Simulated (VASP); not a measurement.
All values below come from optB86b-vdW, VASP's PBE PAW potentials (set 64) (plane waves; VASP 6.6.1).

Input for VASP

KPOINTS:
```
k-points along high-symmetry lines
10
Line-mode
Reciprocal
  0.000000   0.000000   0.000000 ! GAMMA
 -0.000000   0.500000   0.000000 ! M

 -0.000000   0.500000   0.000000 ! M
 -0.333333   0.666667   0.000000 ! K

 -0.333333   0.666667   0.000000 ! K
  0.000000   0.000000   0.000000 ! GAMMA

  0.000000   0.000000   0.000000 ! GAMMA
  0.000000   0.000000   0.500000 ! A

  0.000000   0.000000   0.500000 ! A
 -0.000000   0.500000   0.500000 ! L

 -0.000000   0.500000   0.500000 ! L
 -0.333333   0.666667   0.500000 ! H

 -0.333333   0.666667   0.500000 ! H
  0.000000   0.000000   0.500000 ! A

 -0.000000   0.500000   0.500000 ! L
 -0.000000   0.500000   0.000000 ! M

 -0.333333   0.666667   0.500000 ! H
 -0.333333   0.666667   0.000000 ! K
```

### INCAR
```
AGGAC = 0.0
ALGO = Normal
EDIFF = 1E-7
ENCUT = 520
GGA = MK
ICHARG = 11
ISMEAR = 0
LASPH = T
LCHARG = F
LORBIT = 11
LREAL = F
LUSE_VDW = T
LWAVE = F
NELM = 100
PARAM1 = 0.1234
PARAM2 = 1.0
PREC = Accurate
SIGMA = 0.05
SYSTEM = Mg
```

### POSCAR
```
Mg
1.0
  1.5984604282  -2.7686151238   0.0000000000
  1.5984604282   2.7686151238   0.0000000000
  0.0000000000   0.0000000000   5.0971342073
Mg
2
Cart
  1.5984604282   0.9228735537   1.2742835518
  1.5984604282  -0.9228735537   3.8228506555
```

POTCAR, in this order: Mg (PBE.64 set). Program: vasp_std. Read from the step before: CHGCAR.

The run wrote:

File OUTCAR:
```
 ion  position               nearest neighbor table
   1  0.333  0.667  0.250-   2 3.15   2 3.15   2 3.15   2 3.15   2 3.15   2 3.15
   2  0.667  0.333  0.750-   1 3.15   1 3.15   1 3.15   1 3.15   1 3.15   1 3.15
  LATTYP: Found a hexagonal cell.
 ALAT       =     3.1969212446
 C/A-ratio  =     1.5943884185
 Subroutine PRICEL returns:
 Original cell was already a primitive cell.
 Subroutine GETGRP returns: Found 24 space group operations
The static configuration has the point symmetry D_3d.
 The point group associated with its full space group is D_6h.
The dynamic configuration has the point symmetry D_3d.
 Subroutine INISYM returns: Found 24 space group operations
   k-points           NKPTS =     90   k-points in BZ     NKDIM =     90   number of bands    NBANDS=      6
   number of dos      NEDOS =    301   number of ions     NIONS =      2
   total plane-waves  NPLWV =  23040
   dimension x,y,z NGX =    24 NGY =   24 NGZ =   40
   dimension x,y,z NGXF=    48 NGYF=   48 NGZF=   80
   ions per type =               2
   PREC   = accura    normal or accurate (medium, high low for compatibility)
   ISTART =      0    job   : 0-new  1-cont  2-samecut
   ICHARG =     11    charge: 1-file 2-atom 10-const
   ISPIN  =      1    spin polarized calculation?
   LNONCOLLINEAR =      F non collinear calculations
   LSORBIT =      F    spin-orbit coupling
   INIWAV =      1    electr: 0-lowe 1-rand  2-diag
   ENCUT  =  520.0 eV  38.22 Ry    6.18 a.u.   5.94  5.94  9.48*2*pi/ulx,y,z
   NELM   =    100;   NELMIN=  2; NELMDL= -5     # of ELM steps
   EDIFF  = 0.1E-06   stopping-criterion for ELM
   LREAL  =      F    real-space projection
   NLSPLINE    = F    spline interpolate recip. space projectors
   LMAXMIX     =    2 max onsite mixed and CHGCAR
   VOSKOWN=      0    Vosko Wilk Nusair interpolation
   EDIFFG = 0.1E-05   stopping-criterion for IOM
   NSW    =      0    number of steps for IOM
   NBLOCK =      1;   KBLOCK =      1    inner block; outer block
   IBRION =     -1    ionic relax: 0-MD 1-quasi-New 2-CG
   NFREE  =      0    steps in history (QN), initial steepest desc. (CG)
   ISIF   =      2    stress and relaxation
   ISYM   =      2    0-nonsym 1-usesym 2-fastsym
   TEIN   =    0.0    initial temperature
   TEBEG  =    0.0;   TEEND  =   0.0 temperature during run
   SMASS  =  -3.00    Nose mass-parameter (am)
   PSTRESS=    0.0 pullay stress
   NELECT =       4.0000    total number of electrons
   EFERMI =   0.00;   METHOD = LEGACY
   ISMEAR =     0;   SIGMA  =   0.05  broadening in eV -4-tet -1-fermi 0-gaus
   IALGO  =     38    algorithm
   LDIAG  =      T    sub-space diagonalisation (order eigenvalues)
   IMIX   =      4    mixing-type and parameters
     AMIX     =   0.40;   BMIX     =  1.00
     AMIX_MAG =   1.60;   BMIX_MAG =  1.00
     AMIN     =   0.10
   GGA     = MK    functional components
   VOSKOWN =     0    Vosko Wilk Nusair interpolation
   LHFCALC =     F    Hartree Fock is set to
   LHFONE  =     F    Hartree Fock one center treatment
   AEXX    =    0.0000 exact exchange contribution
   LUSE_VDW   =     T    switch on vdW DFT
   IVDW    =     0    specifies the selected vdW correction
   LEPSILON=     F    determine dielectric tensor
   LRPA    =     F    only Hartree local field effects (RPA)
  energy-cutoff  :      520.00
  volume of cell :       45.11
      direct lattice vectors                 reciprocal lattice vectors
     1.598460428 -2.768615124  0.000000000     0.312800987 -0.180595705  0.000000000
     1.598460428  2.768615124  0.000000000     0.312800987  0.180595705  0.000000000
     0.000000000  0.000000000  5.097134207     0.000000000  0.000000000  0.196188674
 k-point     1 :   0.0000 0.0000 0.0000  plane waves:    1213
 k-point     2 :   0.0000 0.0556 0.0000  plane waves:    1205
 k-point     3 :   0.0000 0.1111 0.0000  plane waves:    1203
 k-point     4 :   0.0000 0.1667 0.0000  plane waves:    1196
 k-point     5 :   0.0000 0.2222 0.0000  plane waves:    1210
 k-point     6 :   0.0000 0.2778 0.0000  plane waves:    1216
 k-point     7 :   0.0000 0.3333 0.0000  plane waves:    1216
...
```

OSZICAR:
```
       N       E                     dE             d eps       ncg     rms          rms(c)
DAV:   1     0.362445283271E+01    0.36245E+01   -0.12710E+03  1080   0.464E+02
DAV:   2     0.499029119755E+00   -0.31254E+01   -0.28041E+01  1458   0.285E+01
DAV:   3     0.474452082033E+00   -0.24577E-01   -0.24477E-01  1632   0.313E+00
DAV:   4     0.474415032558E+00   -0.37049E-04   -0.37049E-04  1422   0.104E-01
DAV:   5     0.474414779410E+00   -0.25315E-06   -0.25300E-06  1566   0.713E-03
DAV:   6     0.474414776183E+00   -0.32271E-08   -0.31870E-08  1518   0.616E-04
   1 F= 0.47441478E+00 E0= 0.47546652E+00  d E =-.210348E-02
```

File OUTCAR:
```
 val. band max:        2.2882575841   @ k =  -0.3333   0.6667   0.2222

 cond. band min:       2.3221054237   @ k =  -0.0741   0.5370   0.5000



 k-point     1 :       0.0000    0.0000    0.0000
  band No.  band energies     occupation
      1      -4.2977      2.00000
      2       1.0897      2.00000
      3       1.6331      2.00000
      4      13.5503      0.00000
      5      13.5651      0.00000
      6      13.6442      0.00000

 k-point     2 :       0.0000    0.0556    0.0000
  band No.  band energies     occupation
      1      -4.2370      2.00000
      2       1.1449      2.00000
      3       1.6918      2.00000
      4      12.1334      0.00000
      5      12.7340      0.00000
      6      13.5412      0.00000

 k-point     3 :       0.0000    0.1111    0.0000
  band No.  band energies     occupation
      1      -4.0551      2.00000
      2       1.3108      2.00000
      3       1.8670      2.00000
      4      10.4299      0.00000
      5      11.9715      0.00000
      6      12.7949      0.00000

 k-point     4 :       0.0000    0.1667    0.0000
  band No.  band energies     occupation
      1      -3.7528      2.00000
      2       1.5874      2.00000
      3       2.1549      2.00000
      4       8.7647      0.00000
      5      11.3105      0.00000
      6      11.9768      0.00000

 k-point     5 :       0.0000    0.2222    0.0000
  band No.  band energies     occupation
      1      -3.3311      2.00000
      2       1.9749      2.00000
      3       2.5467      0.00000
      4       7.1877      0.00000
      5      10.7517      0.00000
      6      11.1402      0.00000

 k-point     6 :       0.0000    0.2778    0.0000
  band No.  band energies     occupation
      1      -2.7918      2.00000
      2       2.4734      0.00001
      3       3.0132      0.00000
      4       5.7382      0.00000
      5      10.2580      0.00000
      6      10.2954      0.00000

...
```

The density is held fixed in this step, so its total energy and stress have no physical meaning. Mg is a metal: the occupations and band edges printed here come from filling the bands at the path's k-points alone, so the small gap between those edges isn't real.

The compound is Mg in the hcp structure. It was relaxed first.
